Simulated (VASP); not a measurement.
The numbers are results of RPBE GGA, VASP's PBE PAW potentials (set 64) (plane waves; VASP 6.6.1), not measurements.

VASP input:

KPOINTS:
```
k-points along high-symmetry lines
10
Line-mode
Reciprocal
  0.000000   0.000000   0.000000 ! GAMMA
 -0.000000   0.500000   0.000000 ! M

 -0.000000   0.500000   0.000000 ! M
 -0.333333   0.666667   0.000000 ! K

 -0.333333   0.666667   0.000000 ! K
  0.000000   0.000000   0.000000 ! GAMMA

  0.000000   0.000000   0.000000 ! GAMMA
  0.000000   0.000000   0.500000 ! A

  0.000000   0.000000   0.500000 ! A
 -0.000000   0.500000   0.500000 ! L

 -0.000000   0.500000   0.500000 ! L
 -0.333333   0.666667   0.500000 ! H

 -0.333333   0.666667   0.500000 ! H
  0.000000   0.000000   0.500000 ! A

 -0.000000   0.500000   0.500000 ! L
 -0.000000   0.500000   0.000000 ! M

 -0.333333   0.666667   0.500000 ! H
 -0.333333   0.666667   0.000000 ! K
```

POSCAR:
```
Mg
1
    1.6221672009    -2.8096764787     0.0000000000
    1.6221672009     2.8096764787    -0.0000000000
    0.0000000000     0.0000000000     5.1690111569
Mg
2
Direct
  0.3333330000   0.6666670000   0.2500000000
  0.6666670000   0.3333330000   0.7500000000
```

INCAR:
```
SIGMA = 0.05
LCHARG = .FALSE.
NELM = 100   ! most electronic steps
EDIFF = 1E-7   ! SCF stop (eV)
ICHARG = 11   ! fixed density
LASPH = .TRUE.   ! aspherical one-centre terms
ALGO = Normal   ! blocked Davidson
SYSTEM = Mg
LORBIT = 11   ! lm-projected
PREC = Accurate
GGA = RP   ! RPBE
LWAVE = .FALSE.
LREAL = .FALSE.   ! projection in real space or not
ISMEAR = 0
ENCUT = 520   ! plane-wave cut-off (eV)
```

POTCAR, in this order: Mg (PBE.64 set). Program: vasp_std. Read from the step before: CHGCAR.

The resulting files:

File OUTCAR:
```
 ion  position               nearest neighbor table
   1  0.333  0.667  0.250-   2 3.19   2 3.19   2 3.19   2 3.19   2 3.19   2 3.19
   2  0.667  0.333  0.750-   1 3.19   1 3.19   1 3.19   1 3.19   1 3.19   1 3.19
  LATTYP: Found a hexagonal cell.
 ALAT       =     3.2443348074
 C/A-ratio  =     1.5932422095
 Subroutine PRICEL returns:
 Original cell was already a primitive cell.
 Subroutine GETGRP returns: Found 24 space group operations
The static configuration has the point symmetry D_3d.
 The point group associated with its full space group is D_6h.
The dynamic configuration has the point symmetry D_3d.
 Subroutine INISYM returns: Found 24 space group operations
   k-points           NKPTS =     90   k-points in BZ     NKDIM =     90   number of bands    NBANDS=      6
   number of dos      NEDOS =    301   number of ions     NIONS =      2
   total plane-waves  NPLWV =  23040
   dimension x,y,z NGX =    24 NGY =   24 NGZ =   40
   dimension x,y,z NGXF=    48 NGYF=   48 NGZF=   80
   ions per type =               2
   PREC   = accura    normal or accurate (medium, high low for compatibility)
   ISTART =      0    job   : 0-new  1-cont  2-samecut
   ICHARG =     11    charge: 1-file 2-atom 10-const
   ISPIN  =      1    spin polarized calculation?
   LNONCOLLINEAR =      F non collinear calculations
   LSORBIT =      F    spin-orbit coupling
   INIWAV =      1    electr: 0-lowe 1-rand  2-diag
   ENCUT  =  520.0 eV  38.22 Ry    6.18 a.u.   6.03  6.03  9.61*2*pi/ulx,y,z
   NELM   =    100;   NELMIN=  2; NELMDL= -5     # of ELM steps
   EDIFF  = 0.1E-06   stopping-criterion for ELM
   LREAL  =      F    real-space projection
   NLSPLINE    = F    spline interpolate recip. space projectors
   LMAXMIX     =    2 max onsite mixed and CHGCAR
   VOSKOWN=      0    Vosko Wilk Nusair interpolation
   EDIFFG = 0.1E-05   stopping-criterion for IOM
   NSW    =      0    number of steps for IOM
   NBLOCK =      1;   KBLOCK =      1    inner block; outer block
   IBRION =     -1    ionic relax: 0-MD 1-quasi-New 2-CG
   NFREE  =      0    steps in history (QN), initial steepest desc. (CG)
   ISIF   =      2    stress and relaxation
   ISYM   =      2    0-nonsym 1-usesym 2-fastsym
...
```

### OSZICAR
```
       N       E                     dE             d eps       ncg     rms          rms(c)
DAV:   1     0.912961201697E+00    0.91296E+00   -0.12266E+03  1080   0.450E+02
DAV:   2    -0.201748304381E+01   -0.29304E+01   -0.26156E+01  1488   0.272E+01
DAV:   3    -0.204499331866E+01   -0.27510E-01   -0.27420E-01  1560   0.315E+00
DAV:   4    -0.204506217647E+01   -0.68858E-04   -0.68858E-04  1542   0.133E-01
DAV:   5    -0.204506253036E+01   -0.35390E-06   -0.35369E-06  1488   0.757E-03
DAV:   6    -0.204506253593E+01   -0.55705E-08   -0.57834E-08  1608   0.811E-04
   1 F= -.20450625E+01 E0= -.20439694E+01  d E =-.218633E-02
```

OUTCAR:
```
 val. band max:        2.2225321107   @ k =  -0.0741   0.5370   0.5000

 cond. band min:       2.2386586432   @ k =  -0.1111   0.2222   0.0000



 k-point     1 :       0.0000    0.0000    0.0000
  band No.  band energies     occupation
      1      -4.2144      2.00000
      2       1.0378      2.00000
      3       1.5641      2.00000
      4      13.2130      0.00000
      5      13.2210      0.00000
      6      13.2711      0.00000

 k-point     2 :       0.0000    0.0556    0.0000
  band No.  band energies     occupation
      1      -4.1554      2.00000
      2       1.0918      2.00000
      3       1.6212      2.00000
      4      11.8069      0.00000
      5      12.3934      0.00000
      6      13.1836      0.00000

 k-point     3 :       0.0000    0.1111    0.0000
  band No.  band energies     occupation
      1      -3.9787      2.00000
      2       1.2539      2.00000
      3       1.7918      2.00000
      4      10.1388      0.00000
      5      11.6433      0.00000
      6      12.4577      0.00000

 k-point     4 :       0.0000    0.1667    0.0000
  band No.  band energies     occupation
      1      -3.6849      2.00000
      2       1.5242      2.00000
      3       2.0724      1.99999
      4       8.5103      0.00000
      5      10.9931      0.00000
      6      11.6670      0.00000

 k-point     5 :       0.0000    0.2222    0.0000
  band No.  band energies     occupation
      1      -3.2751      2.00000
      2       1.9029      2.00000
      3       2.4550      0.00000
      4       6.9686      0.00000
      5      10.4436      0.00000
      6      10.8597      0.00000

 k-point     6 :       0.0000    0.2778    0.0000
  band No.  band energies     occupation
      1      -2.7507      2.00000
      2       2.3900      0.00000
      3       2.9126      0.00000
      4       5.5501      0.00000
      5       9.9950      0.00000
      6      10.0045      0.00000

...
```

The density is held fixed in this step, so its total energy and stress have no physical meaning. Nor do the occupations and the small gap between the printed band edges: Mg is a metal, and the levels were filled over the k-points of the path alone, not over a regular mesh.

The compound is Mg in the hcp structure. It was relaxed first.
